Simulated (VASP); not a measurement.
Method: AM05 GGA, VASP's PBE PAW potentials (set 64) (plane waves; VASP 6.6.1).

A VASP calculation is set up with these files.

KPOINTS:
```
Automatic mesh
0
Gamma
12 12 12
0 0 0
```

**INCAR**
```
SYSTEM  =  Eu
PREC  =  Accurate; ENCUT  =  520; LREAL  =  F
LASPH  =  T
EDIFF  =  1E-7; NELM  =  100; ALGO  =  Normal
LMAXMIX  =  6
ISMEAR  =  1; SIGMA  =  0.1
GGA  =  AM
ISIF  =  2
LWAVE  =  F; LCHARG  =  F
```

File POSCAR:
```
Eu
1
   -2.1745512682     2.1745512682     2.1745512682
    2.1745512682    -2.1745512682     2.1745512682
    2.1745512682     2.1745512682    -2.1745512682
Eu
1
Direct
  0.0000000000   0.0000000000   0.0000000000
```

POTCAR, in this order: Eu_2 (PBE.64 set). Program: vasp_std.

What VASP printed:

File OSZICAR:
```
       N       E                     dE             d eps       ncg     rms          rms(c)
DAV:   1     0.103787675078E+02    0.10379E+02   -0.39374E+03  1168   0.838E+02
DAV:   2    -0.172144103294E+01   -0.12100E+02   -0.11960E+02  1672   0.110E+02
DAV:   3    -0.192448715701E+01   -0.20305E+00   -0.18318E+00  1512   0.101E+01
DAV:   4    -0.192604012604E+01   -0.15530E-02   -0.15528E-02  1872   0.132E+00
DAV:   5    -0.192604539180E+01   -0.52658E-05   -0.52659E-05  1568   0.626E-02    0.733E+00
DAV:   6    -0.193991584085E+01   -0.13870E-01   -0.12598E-03  1752   0.477E-01    0.436E+00
DAV:   7    -0.194718974897E+01   -0.72739E-02   -0.28670E-03  1576   0.720E-01    0.604E-02
DAV:   8    -0.194715692338E+01    0.32826E-04   -0.92549E-05  1904   0.926E-02    0.125E-02
DAV:   9    -0.194715567059E+01    0.12528E-05   -0.61092E-06  1984   0.259E-02    0.533E-03
DAV:  10    -0.194715542503E+01    0.24556E-06   -0.50978E-07  1808   0.594E-03    0.998E-04
DAV:  11    -0.194715543154E+01   -0.65053E-08   -0.93397E-09   768   0.111E-03
   1 F= -.19471554E+01 E0= -.19470928E+01  d E =-.187872E-03
```

### OUTCAR
```
------------------------ aborting loop because EDIFF is reached ----------------------------------------
  FORCE on cell =-STRESS in cart. coord.  units (eV):
  Direction    XX          YY          ZZ          XY          YZ          ZX
  --------------------------------------------------------------------------------------
  Total        0.0325953      0.0325953      0.0325953      0.0000000      0.0000000      0.0000000
  in kB        1.2696880      1.2696880      1.2696880      0.0000000      0.0000000      0.0000000
  external PRESSURE =       1.2696880 kB  Pullay stress =       0.0000000 kB
  volume of cell :       41.13
      direct lattice vectors                 reciprocal lattice vectors
    -2.174551268  2.174551268  2.174551268     0.000000000  0.229932496  0.229932496
     2.174551268 -2.174551268  2.174551268     0.229932496  0.000000000  0.229932496
     2.174551268  2.174551268 -2.174551268     0.229932496  0.229932496  0.000000000
 POSITION                                       TOTAL-FORCE (eV/Angst)
 -----------------------------------------------------------------------------------
      0.00000      0.00000      0.00000        -0.000000      0.000000      0.000000
 -----------------------------------------------------------------------------------
    total drift:                                0.000000     -0.000000      0.000000
  FREE ENERGIE OF THE ION-ELECTRON SYSTEM (eV)
  ---------------------------------------------------
  free  energy   TOTEN  =        -1.9471554315 eV

  energy  without entropy=       -1.9469675600  energy(sigma->0) =       -1.94709281
```
(Selected blocks of OUTCAR.)

File OUTCAR:
```
 val. band max:        1.8407116119   @ k =  -0.4167  -0.4167   0.2500

 cond. band min:       1.9397111936   @ k =  -0.4167   0.5000   0.2500


 Fermi energy:         1.9320852694

 k-point     1 :       0.0000    0.0000    0.0000
  band No.  band energies     occupation
      1     -16.5558      2.00000
      2     -16.5558      2.00000
      3     -16.5558      2.00000
      4      -2.0017      2.00000
      5       4.5435      0.00000
      6       4.5435      0.00000
      7       4.5435      0.00000
      8       6.3769      0.00000

 k-point     2 :       0.0833    0.0000    0.0000
  band No.  band energies     occupation
      1     -16.5959      2.00000
      2     -16.5680      2.00000
      3     -16.5560      2.00000
      4      -1.8310      2.00000
      5       4.3985      0.00000
      6       4.4591      0.00000
      7       4.7157      0.00000
      8       6.1464      0.00000

 k-point     3 :       0.1667    0.0000    0.0000
  band No.  band energies     occupation
      1     -16.7033      2.00000
      2     -16.6012      2.00000
      3     -16.5567      2.00000
      4      -1.3489      2.00000
      5       4.0487      0.00000
      6       4.0947      0.00000
      7       5.2238      0.00000
      8       5.9372      0.00000

 k-point     4 :       0.2500    0.0000    0.0000
  band No.  band energies     occupation
      1     -16.8449      2.00000
      2     -16.6460      2.00000
      3     -16.5576      2.00000
      4      -0.6508      2.00000
      5       3.5504     -0.00000
      6       3.6475     -0.00000
      7       6.0411      0.00000
      8       6.0603      0.00000

 k-point     5 :       0.3333    0.0000    0.0000
  band No.  band energies     occupation
      1     -16.9812      2.00000
      2     -16.6903      2.00000
      3     -16.5586      2.00000
      4       0.0780      2.00000
      5       3.1817     -0.00000
      6       3.3058     -0.00000
      7       6.2838      0.00000
...
```

The 4f electrons are frozen in the core of the lanthanide potential, so 4f levels and their magnetism are missing. Eu is a metal: the "val. band max" and "cond. band min" above are only the mesh's nearest levels on either side of the Fermi energy, not the edges of a gap.

The compound is Eu in the bcc structure. It was relaxed first, which changed the volume by -14 %.
